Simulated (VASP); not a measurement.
**PtF2: single point with PBE+U**

PtF2:

```xyz
3
Lattice="0.0000 2.5526 2.5526 2.5526 0.0000 2.5526 2.5526 2.5526 0.0000" Properties=species:S:1:pos:R:3 pbc="T T T"
Pt    0.0000    0.0000    0.0000
F     1.2763    1.2763    1.2763
F     3.8288    3.8288    3.8288
```

The cell comes from a database or a generator and needn't be the stable form of this composition.

```json
{
 "Program": "VASP 6.6.1",
 "Task": "single point",
 "Functional": "PBE",
 "Potentials or basis": "VASP PAW PBE potentials, release 64 (Pt, F)",
 "Cutoff": "520 eV",
 "k mesh": "6 × 6 × 6",
 "Occupations": "gaussian, width 0.05 eV",
 "Spin": "collinear spin, ferromagnetic start",
 "Starting moments": "[0.5, 0.0, 0.0] μB",
 "Hubbard terms": "Pt d U = 3 eV",
 "Further INCAR settings": "ALGO = Normal; EDIFF = 1e-06; NBANDS = 23"
}
```

```
Pressure                                              : 35.8 GPa
Band gap on the k mesh                                : none (metal or under the smearing width)
Net moment                                            : 2.01 μB per cell
Site moments                                          : Pt +1.59; F +0.22 μB
Valence electrons inside the program's atomic spheres : Pt 8.97; F 6.07
```

Levels at points of the mesh, in eV from the Fermi level:
Spin up:
| k point | band 10 | band 11 | band 12 | band 13 | band 14 | band 15 | band 16 | band 17 |
| --- | --- | --- | --- | --- | --- | --- | --- | --- |
| (0.00, 0.00, 0.00) | -4.07 | -0.76 | -0.76 | -0.76 | -0.06 | 11.09 | 11.09 | 11.09 |
| (0.50, 0.00, 0.00) | -3.90 | -3.68 | -1.14 | -1.14 | 4.74 | 6.26 | 13.91 | 13.91 |
| (0.50, 0.50, 0.00) | -3.58 | -3.57 | -1.89 | -1.89 | 5.85 | 7.95 | 10.05 | 12.96 |
Spin down:
| k point | band 8 | band 9 | band 10 | band 11 | band 12 | band 13 | band 14 | band 15 |
| --- | --- | --- | --- | --- | --- | --- | --- | --- |
| (0.00, 0.00, 0.00) | -5.22 | -3.43 | -3.43 | 0.32 | 1.50 | 1.50 | 1.50 | 11.26 |
| (0.50, 0.00, 0.00) | -6.20 | -2.99 | -2.99 | -0.87 | 0.95 | 0.95 | 5.32 | 6.43 |
| (0.50, 0.50, 0.00) | -4.74 | -2.96 | -2.91 | -1.02 | 0.35 | 0.35 | 6.47 | 8.18 |

Eigenvalues of the final occupation matrices:
| site | spin | trace | eigenvalues |
| --- | --- | --- | --- |
| site 1 d | 1 | 4.93 | 0.95 0.95 1.01 1.01 1.01 |
| site 1 d | 2 | 3.35 | 0.49 0.49 0.49 0.94 0.94 |

Run time: 29 s on 1 thread of AMD EPYC 7R43 64-Core Processor (Zen 3) (shared host), peak memory 0.14 GiB.

Caveat: the pressure on the cell as given is tens of GPa. The state reached can hang on the start; a lower one may exist.
